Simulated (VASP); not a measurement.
# B3AsN2 (Imm2) in VASP: relaxation of cell and atoms with r2SCAN

Aim: the relaxation of cell and atoms of B3AsN2 with r2SCAN.

Everything below comes from runs of VASP 6.6.1. Logs are shortened: lines on timing, memory, paths and dates and some standing lists are left out, and cuts for length are marked.

### Step 1. The cell of the first run

Symmetry: Imm2, No. 44, orthorhombic system. The conventional cell has a = 2.859 Å, b = 8.610 Å, c = 4.042 Å, α = 90.00°, β = 90.00°, γ = 90.00°. N (site symmetry m) has 4 B at 1.60 to 1.70 Å within 2.1 Å. Within 2.1 Å of B (site symmetry m) lie 3 N at 1.60 to 1.70 Å and 1 As at 2.01 Å. B (site symmetry mm2) has 2 N at 1.65 Å and 2 As at 1.94 Å within 2.2 Å. As (site symmetry mm2) has 4 B at 1.94 to 2.01 Å within 2.6 Å.

### Step 2. Relaxation of cell and atoms, r2SCAN

POSCAR

```
B3AsN2
1.0
   -1.4294269658      4.3051796500      2.0210863499
    1.4294269658     -4.3051796500      2.0210863499
    1.4294269658      4.3051796500     -2.0210863499
N B As
2 3 1
Direct
    0.3199258380     -0.0062255661      0.3261514041
    0.6676230298     -0.0062255661      0.6738485959
    0.5268807011      0.7187882707      0.8080924304
    0.9106958403      0.7187882707      0.1919075696
    0.3247863387      0.8247863387      0.5000000000
    0.0000882522      0.0000882522      0.0000000000
```

INCAR.step1

```
  PREC = Accurate
  ENCUT = 600
  ISMEAR = -1
  SIGMA = 0.02
  LREAL = False
  LASPH = True
  NELM = 100
  GGA = PE
  ALGO = Normal
  EDIFF = 1E-4
  LWAVE = True
  LCHARG = False
```

INCAR.step2

```
  PREC = Accurate
  ENCUT = 600
  EDIFF = 1E-6
  ISMEAR = -1
  SIGMA = 0.02
  LREAL = False
  LASPH = True
  NELM = 100
  ALGO = Normal
  ISIF = 3
  LWAVE = False
  LCHARG = False
  METAGGA = R2SCAN
  LMIXTAU = True
  IBRION = 2
  NSW = 80
  EDIFFG = -0.005
  ISTART = 1
```

KPOINTS

```
Automatic mesh
0
Gamma
  10 10 10
```

Potentials or basis: VASP PAW PBE potentials, release 64 (N, B, As).

Run with:

```
$ cat potpaw_PBE.64/N/POTCAR potpaw_PBE.64/B/POTCAR potpaw_PBE.64/As/POTCAR > POTCAR
$ cp INCAR.step1 INCAR
$ mpirun -np 1 vasp_std > vasp.out
$ cp INCAR.step2 INCAR
$ mpirun -np 1 vasp_std > vasp.out
```

OUTCAR:

```text
PREC = Accurate
   ENCUT = 600
   EDIFF = 1E-6
   ISMEAR = -1
   LREAL = False
   LASPH = True
   NELM = 100
   ISIF = 3
   METAGGA = R2SCAN
   IBRION = 2
   NSW = 80
   EDIFFG = -0.005
   ISTART = 1

 ion  position               nearest neighbor table
   1  0.320  0.994  0.326-   4 1.60   5 1.65   3 1.70   3 1.70
   2  0.668  0.994  0.674-   3 1.60   5 1.65   4 1.70   4 1.70
   3  0.527  0.719  0.808-   2 1.60   1 1.70   1 1.70   6 2.01
   4  0.911  0.719  0.192-   1 1.60   2 1.70   2 1.70   6 2.01
   5  0.325  0.825  0.500-   1 1.65   2 1.65   6 1.94   6 1.94
   6  0.000  0.000  0.000-   5 1.94   5 1.94   4 2.01   3 2.01

  LATTYP: Found a body centered orthorhombic cell.
 ALAT       =     2.8588539316
 B/A-ratio  =     1.4139136859
 C/A-ratio  =     3.0118220469

  Lattice vectors:

 A1 = (   1.4294269658,  -4.3051796500,  -2.0210863499)
 A2 = (  -1.4294269658,  -4.3051796500,   2.0210863499)
 A3 = (  -1.4294269658,   4.3051796500,  -2.0210863499)

Analysis of symmetry for initial positions (statically):
=====================================================================
 Subroutine PRICEL returns:
 Original cell was already a primitive cell.

 Routine SETGRP: Setting up the symmetry group for a
 body centered orthorhombic supercell.

 Subroutine GETGRP returns: Found  4 space group operations
 (whereof  4 operations were pure point group operations)
 out of a pool of  8 trial point group operations.

The static configuration has the point symmetry C_2v.

Analysis of symmetry for dynamics (positions and initial velocities):
=====================================================================
 Subroutine PRICEL returns:
 Original cell was already a primitive cell.

 Routine SETGRP: Setting up the symmetry group for a
 body centered orthorhombic supercell.

 Subroutine GETGRP returns: Found  4 space group operations
 (whereof  4 operations were pure point group operations)
 out of a pool of  8 trial point group operations.

The dynamic configuration has the point symmetry C_2v.

 Subroutine INISYM returns: Found  4 space group operations
 (whereof  4 operations are pure point group operations),
 and found     1 'primitive' translations

----------------------------------------------------------------------------------------

                                     Primitive cell
[... 101 lines left out ...]
   EDIFFG = -.5E-02   stopping-criterion for IOM
   NSW    =     80    number of steps for IOM
   IBRION =      2    ionic relax: 0-MD 1-quasi-New 2-CG
   NFREE  =      1    steps in history (QN), initial steepest desc. (CG)
   ISIF   =      3    stress and relaxation
   ISYM   =      2    0-nonsym 1-usesym 2-fastsym
   POTIM  = 0.5000    time-step for ionic-motion
   TEBEG  =    0.0;   TEEND  =   0.0 temperature during run
   PSTRESS=    0.0 pullay stress
   NELECT =      24.0000    total number of electrons
   NUPDOWN=      -1.0000    fix difference up-down
   EMIN   =  10.00;   EMAX   =-10.00  energy-range for DOS
   EFERMI =   0.00;   METHOD = LEGACY
   ISMEAR =    -1;   SIGMA  =   0.02  broadening in eV -4-tet -1-fermi 0-gaus
   EFERMI_NEDOS =   21; number of points for ismear=-14 and -15
   IALGO  =     38    algorithm
   IMIX   =      4    mixing-type and parameters
     AMIX     =   0.40;   BMIX     =  1.00
     AMIX_MAG =   1.60;   BMIX_MAG =  1.00
  volume/ion in A,a.u.               =       8.29        55.96
  Fermi-wavevector in a.u.,A,eV,Ry     =   1.283943  2.426301 22.429349  1.648511
  Thomas-Fermi vector in A             =   2.416166
   LORBIT       =      0    0 simple, 1 ext, 2 COOP (PROOUT), +10 PAW based schemes
   METAGGA = R2SCAN    functional components
   LHFCALC =     F    Hartree Fock is set to
   AEXX    =    0.0000 exact exchange contribution
   IVDW    =     0    specifies the selected vdW correction
   LEPSILON=     F    determine dielectric tensor
   LRPA    =     F    only Hartree local field effects (RPA)
 conjugate gradient relaxation of ions
 non-spin polarized calculation
  energy-cutoff  :      600.00
  volume of cell :       49.75
 maximum number of plane-waves:      1680
   NGX = 19   NGY = 19   NGZ = 19

--------------------------------------- Ionic step        1  -------------------------------------------

 number of electron      24.0000000 magnetization

 Free energy of the ion-electron system (eV)
  ---------------------------------------------------
  ext. energy  EPLUGINS =         0.00000000
  ---------------------------------------------------
  free energy    TOTEN  =       -56.80404343 eV

  energy without entropy =      -56.80404271  energy(sigma->0) =      -56.80404307

------------------------ aborting loop because EDIFF is reached ----------------------------------------

  FORCE on cell =-STRESS in cart. coord.  units (eV):
  Direction    XX          YY          ZZ          XY          YZ          ZX
  --------------------------------------------------------------------------------------
  -------------------------------------------------------------------------------------
  Total       -0.4615065     -0.5854332     -0.7476019      0.0000000      0.0000000      0.0000000
  in kB      -14.8624460    -18.8534069    -24.0759185      0.0000000      0.0000000      0.0000000
  external PRESSURE =     -19.2639238 kB  Pullay stress =       0.0000000 kB
[... 227 lines left out ...]
--------------------------------------- Ionic step        7  -------------------------------------------

 number of electron      24.0000000 magnetization

 Free energy of the ion-electron system (eV)
  ---------------------------------------------------
  ext. energy  EPLUGINS =         0.00000000
  ---------------------------------------------------
  free energy    TOTEN  =       -56.80773711 eV

  energy without entropy =      -56.80773694  energy(sigma->0) =      -56.80773702

 E-fermi :   9.1831     XC(G=0): -12.5867

 val. band max:        8.9853140406   @ k =   0.5000   0.5000   0.5000
 cond. band min:       9.3534805818   @ k =   0.5000   0.5000   0.5000
 fundamental gap:      0.3681665412
 Fermi energy:         9.1830878996

 k-point     1 :       0.0000    0.0000    0.0000
  band No.  band energies     occupation
      1     -12.8683      2.00000
      2      -9.6455      2.00000
      3      -5.5533      2.00000
      4      -1.9201      2.00000
      5      -1.4931      2.00000
      6      -0.7392      2.00000
[... 433 lines left out ...]
      3      -5.5186      2.00000
      4      -1.7604      2.00000
      5      -1.4263      2.00000
      6      -0.1753      2.00000
[... 8 lines left out ...]
     15      13.6608      0.00000
     16      14.4689      0.00000

 [... further k-points ...]
[... 5 lines left out ...]
  --------------------------------------------------------------------------------------
  -------------------------------------------------------------------------------------
  Total        0.0036980     -0.0135782     -0.0049770      0.0000000      0.0000000      0.0000000
  in kB        0.1198476     -0.4400522     -0.1612978      0.0000000      0.0000000      0.0000000
  external PRESSURE =      -0.1605008 kB  Pullay stress =       0.0000000 kB
[... 21 lines left out ...]
  FREE ENERGIE OF THE ION-ELECTRON SYSTEM (eV)
  ---------------------------------------------------
  free  energy   TOTEN  =       -56.8077371064 eV

  energy  without entropy=      -56.8077369362  energy(sigma->0) =      -56.80773702

 reached required accuracy - stopping structural energy minimisation
```

OUTCAR.step1:

```text
PREC = Accurate
   ENCUT = 600
   ISMEAR = -1
   LREAL = False
   LASPH = True
   NELM = 100
[... 692 lines left out ...]
      0.00000      1.65239      2.90547        -0.000000      0.053101     -0.042365
      1.42943      0.00000      1.31284        -0.000000     -0.000000      0.123053
      0.00000      0.00000      0.00036        -0.000000      0.000000     -0.039752
 -----------------------------------------------------------------------------------
    total drift:                               -0.000000      0.000000      0.002093

  FREE ENERGIE OF THE ION-ELECTRON SYSTEM (eV)
  ---------------------------------------------------
  free  energy   TOTEN  =       -42.7197642303 eV

  energy  without entropy=      -42.7196727407  energy(sigma->0) =      -42.71971849
```

It took 76 min on 1 thread of Oxide Virtual Turin-like, shared host; peak memory 0.36 GiB.

Results:

| Quantity | Value |
| --- | --- |
| Free energy | -56.8077 eV |
| Relaxed volume | 8.24 Å³/atom |
| Relaxed cell | a = 4.955 Å, b = 4.955 Å, c = 4.955 Å, α = 146.50°, β = 59.78°, γ = 132.02° |
| Space group after relaxing (to 0.1 Å) | Imm2 (No. 44) |
| Energy gained by relaxing | 0.6 meV/atom |
| Ionic steps | 7 |
| Pressure after relaxing | 0.0 GPa |
| Largest force after relaxing | 0.004 eV/Å |
| Band gap on the k mesh | 0.37 eV |

Forces on the atoms (eV/Å):
```
N    0.000  0.001 -0.003
N    0.000 -0.001 -0.003
B    0.000 -0.003  0.003
B    0.000  0.003  0.003
B    0.000  0.000  0.001
As   0.000  0.000 -0.002
```

Step by step:
| step | energy change (eV) | largest force (eV/Å) | pressure (GPa) | volume (Å³) |
| --- | --- | --- | --- | --- |
| 1 | 0.0000 | 0.2415 | -1.93 | 49.75 |
| 2 | 0.0005 | 0.2456 | 2.39 | 49.04 |
| 3 | -0.0035 | 0.0574 | 0.13 | 49.40 |
| 4 | -0.0036 | 0.0499 | 0.10 | 49.42 |
| 5 | -0.0037 | 0.0256 | 0.10 | 49.41 |
| 6 | -0.0037 | 0.0105 | -0.03 | 49.45 |
| 7 | -0.0037 | 0.0043 | -0.02 | 49.44 |

Final structure:
```cif
data_structure
_symmetry_space_group_name_H-M 'P 1'
_symmetry_Int_Tables_number 1
_cell_length_a 4.9552
_cell_length_b 4.9552
_cell_length_c 4.9552
_cell_angle_alpha 146.503
_cell_angle_beta 59.781
_cell_angle_gamma 132.020
_cell_volume 49.44
loop_
_atom_site_label
_atom_site_type_symbol
_atom_site_fract_x
_atom_site_fract_y
_atom_site_fract_z
_atom_site_occupancy
N1 N 0.31983 0.99362 0.32621 1
N2 N 0.66741 0.99362 0.67379 1
B1 B 0.52815 0.71967 0.80847 1
B2 B 0.91120 0.71967 0.19153 1
B3 B 0.32302 0.82302 0.50000 1
As1 As 0.00040 0.00040 0.00000 1
```

Caveat: semilocal functionals underestimate gaps, and a narrow one can read as zero; the PAW data sets were made with another functional, which shifts forces and pressure a little. A k mesh can miss the band edges.
